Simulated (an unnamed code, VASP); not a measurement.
# HW6N5 (H on WN(111)): VASP beside the unnamed code

Aim: how closely do two programs agree when they are given the same cell, functional and k mesh? The structure shown is the end of the VASP relaxation below.

Main program and level: unnamed code; plane waves, with VASP 6.6.1 beside it; single point at PBEsol.

In doubt: too few empty bands were carried, so the values of those runs are not to be relied on.

## (1) Set-up

The cell holds 12 atoms: 6 W, 5 N and 1 H. Its edges and angles: a = 3.062 Å, b = 3.062 Å, c = 29.500 Å, α = 90.0°, β = 90.0°, γ = 120.0°. It derives from WN. Vacuum lies along c.

Coordinates:

```xyz
12
Lattice="3.0618 0.0000 0.0000 -1.5309 2.6516 0.0000 0.0000 0.0000 29.4996" Properties=species:S:1:pos:R:3
W     0.0000    0.0000    8.2538
W     1.5309    0.8839   10.4036
W     0.0000    1.7677   12.9691
W     0.0000    0.0000   15.6097
W     1.5309    0.8839   18.0122
W     0.0000    1.7677   20.3041
N     0.0000    1.7677    9.2830
N     0.0000    0.0000   11.7107
N     1.5309    0.8839   14.3055
N     0.0000    1.7677   16.8259
N     0.0000    0.0000   19.2248
H     1.5309    0.8839   21.3450
```

## (2) VASP: relaxation, PBEsol

This run makes the geometry at which the two programs are then compared.

Lines of VASP's logs that name or quote its potential files are left out.

INCAR

```
SYSTEM = HW6N5
PREC = Normal
ENCUT = 400
EDIFF = 1E-05
NELM = 120
ISMEAR = 1
SIGMA = 0.1
LREAL = Auto
ALGO = Fast
GGA = PS
NBANDS = 68
LASPH = .TRUE.
LORBIT = 11
LWAVE = .FALSE.
LCHARG = .FALSE.
KPAR = 2
IBRION = 2
NSW = 80
ISIF = 2
EDIFFG = -0.04
POTIM = 0.4
MAXMIX = 40
IDIPOL = 3
LDIPOL = .TRUE.
DIPOL = 0.5 0.5 0.504
ISYM = 2
```

POSCAR

```
HW6N5
1.0
    3.0617723630      0.0000000000      0.0000000000
   -1.5308861810      2.6515726470      0.0000000000
    0.0000000000      0.0000000000     29.4996333280
W N H
6 5 1
Direct
    0.0000000000      0.0000000000      0.2711898110
    0.6666666670      0.3333333330      0.3559341420
    0.3333333330      0.6666666670      0.4406784720
    0.0000000000      0.0000000000      0.5254228020
    0.6666666670      0.3333333330      0.6101671320
    0.3333333330      0.6666666670      0.6949114620
    0.3333333330      0.6666666670      0.3135619770
    0.0000000000      0.0000000000      0.3983063070
    0.6666666670      0.3333333330      0.4830506370
    0.3333333330      0.6666666670      0.5677949670
    0.0000000000      0.0000000000      0.6525392970
    0.6666666670      0.3333333330      0.7288101890
```

KPOINTS

```
Automatic mesh
0
Gamma
12 12 1
0 0 0
```

Potentials, in the order of the species: W_sv, N and H (PBE family, release 64).

Started as:

```
$ mpirun -np 2 vasp_std
```

Numbers of over 12 decimals in the logs are rounded to 6 here.

The program printed:

```text
[banner, memory and clock lines left out]
running    2 mpi-ranks, on    1 nodes
 distrk:  each k-point on    1 cores,    2 groups
 distr:  one band on    1 cores,    1 groups

 POSCAR found type information on POSCAR W N H
 POSCAR found :  3 types and      12 ions
|                                                                             |
|               ----> ADVICE to this user running VASP <----                  |
|                                                                             |
|     You enforced a specific xc type in the INCAR file but a different       |
|     [... a line on the potential file left out ...]
|     I HOPE YOU KNOW WHAT YOU ARE DOING!                                     |
|                                                                             |

 LDA part: xc-table for (Slater+PW92), standard interpolation
 POSCAR, INCAR and KPOINTS ok, starting setup
 FFT: planning ... GRIDC
 FFT: planning ... GRID_SOFT
 FFT: planning ... GRID
 WAVECAR not read
 entering main loop
       N       E                     dE             d eps       ncg     rms          rms(c)
DAV:   1     0.128280555723E+04    0.12828E+04   -0.58628E+04  2872   0.139E+03
DAV:   2    -0.427462539006E+02   -0.13256E+04   -0.12891E+04  2920   0.478E+02
DAV:   3    -0.134328730710E+03   -0.91582E+02   -0.88921E+02  3124   0.127E+02
DAV:   4    -0.138901105969E+03   -0.45724E+01   -0.44353E+01  3344   0.255E+01
DAV:   5    -0.139093711011E+03   -0.19261E+00   -0.19026E+00  3440   0.482E+00    0.664E+01
RMM:   6    -0.124398483139E+03    0.14695E+02   -0.67002E+01  3069   0.256E+01    0.265E+01
RMM:   7    -0.125879191350E+03   -0.14807E+01   -0.12325E+01  3237   0.103E+01    0.103E+01
RMM:   8    -0.189915679042E+03   -0.64036E+02   -0.26021E+01  3375   0.962E+00    0.302E+01
RMM:   9    -0.151269094408E+03    0.38647E+02   -0.18440E+01  3433   0.820E+00    0.197E+01
RMM:  10    -0.125466845934E+03    0.25802E+02   -0.39451E+00  3136   0.540E+00    0.510E+00
RMM:  11    -0.124757685456E+03    0.70916E+00   -0.12666E+00  3405   0.315E+00    0.154E+00
RMM:  12    -0.124875040283E+03   -0.11735E+00   -0.53784E-01  3540   0.157E+00    0.215E+00
RMM:  13    -0.124714383941E+03    0.16066E+00   -0.11814E-01  3268   0.831E-01    0.699E-01
RMM:  14    -0.124716340886E+03   -0.19569E-02   -0.47708E-02  3516   0.419E-01    0.565E-01
[...]
RMM:  22    -0.124711297991E+03   -0.13336E-03   -0.51946E-04  1963   0.151E-02    0.183E-02
RMM:  23    -0.124711347305E+03   -0.49314E-04   -0.33324E-04  1592   0.999E-03    0.126E-02
RMM:  24    -0.124711399695E+03   -0.52390E-04   -0.23084E-04  1528   0.897E-03    0.619E-03
RMM:  25    -0.124711426936E+03   -0.27241E-04   -0.15321E-04  1240   0.615E-03    0.480E-03
RMM:  26    -0.124711446036E+03   -0.19100E-04   -0.10591E-04   954   0.490E-03    0.320E-03
RMM:  27    -0.124711456675E+03   -0.10639E-04   -0.70883E-05   786   0.409E-03    0.272E-03
RMM:  28    -0.124711468467E+03   -0.11792E-04   -0.51734E-05   937   0.412E-03    0.179E-03
RMM:  29    -0.124711473497E+03   -0.50301E-05   -0.35765E-05   835   0.367E-03
   1 F= -.12471147E+03 E0= -.12471004E+03  d E =-.124711E+03
[... from here on, the cycles between the ionic steps are left out ...]
   9 F= -.12494082E+03 E0= -.12493953E+03  d E =-.114326E+00
  10 F= -.12494308E+03 E0= -.12494116E+03  d E =-.116585E+00
  11 F= -.12495931E+03 E0= -.12495707E+03  d E =-.162384E-01
  12 F= -.12496069E+03 E0= -.12495845E+03  d E =-.176139E-01
  13 F= -.12497007E+03 E0= -.12496848E+03  d E =-.937798E-02
  14 F= -.12497251E+03 E0= -.12497121E+03  d E =-.118243E-01
  15 F= -.12497523E+03 E0= -.12497475E+03  d E =-.272018E-02
  16 F= -.12497528E+03 E0= -.12497469E+03  d E =-.276836E-02
 curvature:  -1.41 expect dE=-0.587E-03 dE for cont linesearch -0.274E-05
 trial: gam= 0.18041 g(F)=  0.417E-03 g(S)=  0.000E+00 ort = 0.732E-04 (trialstep = 0.261E+01)
 search vector abs. value=  0.533E-03
 bond charge predicted
       N       E                     dE             d eps       ncg     rms          rms(c)
DAV:   1    -0.124974419544E+03    0.85590E-03   -0.37292E-01  2644   0.360E+00    0.249E-01
RMM:   2    -0.124976096909E+03   -0.16774E-02   -0.17470E-02  3058   0.604E-01    0.183E-01
RMM:   3    -0.124976242438E+03   -0.14553E-03   -0.49209E-03  3132   0.229E-01    0.153E-01
RMM:   4    -0.124976100975E+03    0.14146E-03   -0.10904E-03  3036   0.119E-01    0.111E-01
RMM:   5    -0.124976115382E+03   -0.14407E-04   -0.96552E-04  3194   0.978E-02    0.468E-02
RMM:   6    -0.124976066957E+03    0.48425E-04   -0.21051E-04  3022   0.476E-02    0.289E-02
RMM:   7    -0.124976117250E+03   -0.50293E-04   -0.48567E-05  2409   0.236E-02    0.262E-02
RMM:   8    -0.124976114951E+03    0.22989E-05   -0.38132E-05  2224   0.181E-02
  17 F= -.12497611E+03 E0= -.12497542E+03  d E =-.832179E-03
 trial-energy change:   -0.000832  1 .order   -0.000813   -0.001122   -0.000505
 step:   4.7457(harm=  4.7457)  dis= 0.00878  next Energy=  -124.976303 (dE=-0.102E-02)
 reached required accuracy - stopping structural energy minimisation
```

From OUTCAR (step 2):

```text
ion  position               nearest neighbor table
   1  0.000  0.000  0.271-   7 2.17   7 2.17   7 2.17   2 3.06   2 3.06   2 3.06
   2  0.667  0.333  0.356-   8 2.16   7 2.16   7 2.16   8 2.16   8 2.16   7 2.17   3 3.06   3 3.06
                             3 3.06   1 3.06   1 3.06   1 3.06
   3  0.333  0.667  0.441-   8 2.16   9 2.16   9 2.16   8 2.16   8 2.16   9 2.17   4 3.06   2 3.06
                             2 3.06   4 3.06   4 3.06   2 3.06
   4  0.000  0.000  0.525-  10 2.16   9 2.16  10 2.16   9 2.16  10 2.16   9 2.16   3 3.06   5 3.06
                             3 3.06   5 3.06   3 3.06   5 3.06
   5  0.667  0.333  0.610-  11 2.16  10 2.16  10 2.16  11 2.16  11 2.16  10 2.17   4 3.06   6 3.06
                             6 3.06   4 3.06   4 3.06   6 3.06
   6  0.333  0.667  0.695-  12 2.03  12 2.03  12 2.03  11 2.16  11 2.16  11 2.16   5 3.06   5 3.06
                             5 3.06
   7  0.333  0.667  0.314-   2 2.16   2 2.16   2 2.17   1 2.17   1 2.17   1 2.17
   8  0.000  0.000  0.398-   2 2.16   3 2.16   2 2.16   3 2.16   2 2.16   3 2.16
   9  0.667  0.333  0.483-   4 2.16   3 2.16   3 2.16   4 2.16   4 2.16   3 2.17
  10  0.333  0.667  0.568-   4 2.16   5 2.16   5 2.16   4 2.16   4 2.16   5 2.17
  11  0.000  0.000  0.653-   5 2.16   6 2.16   5 2.16   6 2.16   5 2.16   6 2.16
  12  0.667  0.333  0.729-   6 2.03   6 2.03   6 2.03

  LATTYP: Found a hexagonal cell.
 ALAT       =     3.0617723630
 C/A-ratio  =     9.6348225245

 Subroutine GETGRP returns: Found  6 space group operations
 (whereof  6 operations were pure point group operations)

The static configuration has the point symmetry C_3v.

 Found     19 irreducible k-points:

   k-points           NKPTS =     19   k-points in BZ     NKDIM =     19   number of bands    NBANDS=     68

   dimension x,y,z NGX =    16 NGY =   16 NGZ =  144
   dimension x,y,z NGXF=    32 NGYF=   32 NGZF=  288

   ENCUT  =  400.0 eV  29.40 Ry    5.42 a.u.   4.99  4.99 48.11*2*pi/ulx,y,z

   NELECT =     110.0000    total number of electrons

 k-points in reciprocal lattice and weights: Automatic mesh
   0.00000000  0.00000000  0.00000000       0.007
   0.08333333  0.00000000  0.00000000       0.042
   0.16666667  0.00000000  0.00000000       0.042
   0.25000000  0.00000000  0.00000000       0.042
   0.33333333  0.00000000  0.00000000       0.042
   0.41666667 -0.00000000  0.00000000       0.042
   0.50000000  0.00000000  0.00000000       0.021
   0.08333333  0.08333333  0.00000000       0.042
   0.16666667  0.08333333  0.00000000       0.083
[...]
0.33333333  0.25000000  0.00000000       0.083
   0.33333333  0.33333333  0.00000000       0.014

 dipolmoment           0.000000      0.000000     -0.029405 electrons x Angstroem

 average (electrostatic) potential at core
       1 -68.7314       2 -69.5634       3 -69.2254       4 -69.3456       5 -69.6729
       6 -68.7682       7 -67.8115       8 -67.0964       9 -66.8435      10 -67.4052
      11 -67.4894      12 -32.8299

 E-fermi :   3.9287

 k-point     1 :       0.0000    0.0000    0.0000
  band No.  band energies     occupation
    ...
     59       3.3106      2.00000
     60       3.3107      2.00000
     61       3.9394      0.81882
     62       3.9446      0.73360
     63       3.9447      0.73304
     64       4.5473     -0.00000
     65       4.6326     -0.00000
     66       4.6327     -0.00000
     67       5.0639     -0.00000
     68       5.0639     -0.00000

 k-point     2 :       0.0833    0.0000    0.0000
  band No.  band energies     occupation
    ...
     57       3.0439      2.00000
     58       3.2515      2.00000
     59       3.4239      2.00000
     60       3.6508      2.00061
     61       3.8634      1.88475
     62       4.0328     -0.05779
     63       4.4413     -0.00000
     64       4.5618     -0.00000
     65       4.7375     -0.00000
     66       4.8708     -0.00000
    ...

 k-point     3 :       0.1667    0.0000    0.0000
  band No.  band energies     occupation
    ...
     55       2.9120      2.00000
     56       3.0702      2.00000
     57       3.3230      2.00000
     58       3.5327      2.00000
     59       3.7362      2.02027
     60       4.0709     -0.06186
     61       4.2404     -0.00010
     62       4.4212     -0.00000
     63       4.8857     -0.00000
     64       4.9332     -0.00000
    ...

  Total       -0.6219536     -0.6219536     -3.3445890     -0.0000000      0.0000000     -0.0000000
  in kB       -4.1607873     -4.1607873    -22.3748580     -0.0000000      0.0000000     -0.0000000
  external PRESSURE =     -10.2321442 kB  Pullay stress =       0.0000000 kB

  energy-cutoff  :      400.00
  volume of cell :      239.49
      direct lattice vectors                 reciprocal lattice vectors
     3.061772363  0.000000000  0.000000000     0.326608213  0.188567340  0.000000000
    -1.530886181  2.651572647  0.000000000     0.000000000  0.377134679  0.000000000
     0.000000000  0.000000000 29.499633328     0.000000000  0.000000000  0.033898726

 POSITION                                       TOTAL-FORCE (eV/Angst)
 -----------------------------------------------------------------------------------
      0.00000      0.00000      8.25380        -0.000000     -0.000000      0.008304
      1.53089      0.88386     10.40363         0.000000     -0.000000      0.036813
     -0.00000      1.76772     12.96914        -0.000000     -0.000000     -0.007260
      0.00000      0.00000     15.60973        -0.000000     -0.000000      0.005970
      1.53089      0.88386     18.01222         0.000000      0.000000     -0.035745
     -0.00000      1.76772     20.30412         0.000000     -0.000000     -0.002672
     -0.00000      1.76772      9.28305         0.000000      0.000000      0.022902
      1.53089      2.65157     11.71068        -0.000000     -0.000000      0.019773
      1.53089      0.88386     14.30546        -0.000000     -0.000000      0.003099
     -0.00000      1.76772     16.82590        -0.000000     -0.000000     -0.007792
     -0.00000      0.00000     19.22483        -0.000000     -0.000000     -0.031971
      1.53089      0.88386     21.34505        -0.000000     -0.000000     -0.011419
 -----------------------------------------------------------------------------------
    total drift:                               -0.000002     -0.000008      0.040190

  FREE ENERGIE OF THE ION-ELECTRON SYSTEM (eV)
  ---------------------------------------------------
  free  energy   TOTEN  =      -124.9761149510 eV

  energy  without entropy=     -124.9740243980  energy(sigma->0) =     -124.97541810

 reached required accuracy - stopping structural energy minimisation

 vacuum level on the upper side and lower side of the slab         8.611         9.206

 total charge
# of ion       s       p       d       tot
------------------------------------------
    1        2.331   6.301   3.441  12.073
    2        2.289   6.338   3.530  12.157
    3        2.275   6.278   3.441  11.994
    4        2.279   6.298   3.471  12.048
    5        2.285   6.339   3.502  12.126
    6        2.278   6.295   3.520  12.093
    7        1.253   2.524   0.000   3.776
    8        1.231   2.460   0.000   3.691
    9        1.228   2.443   0.000   3.671
   10        1.233   2.500   0.000   3.732
   11        1.236   2.519   0.000   3.755
   12        0.505   0.015   0.000   0.520
--------------------------------------------------
tot         20.421  50.310  20.905  91.636

[... 3 further parts left out ...]
```

(Part 1 of 2 ends here.)

[Lines on the potential files, build, host, timing and source positions are cut from VASP's logs without a mark.]

[Logs are printed without paths, hosts, clocks, repeated set-up lines and the standing remarks that a program may print on its own settings, such as how far it seeks lower states.]

[Hosts, paths, dates, database ids (printed as entryN), source tags and the programs' standing remarks are cut or masked in the printed files.]
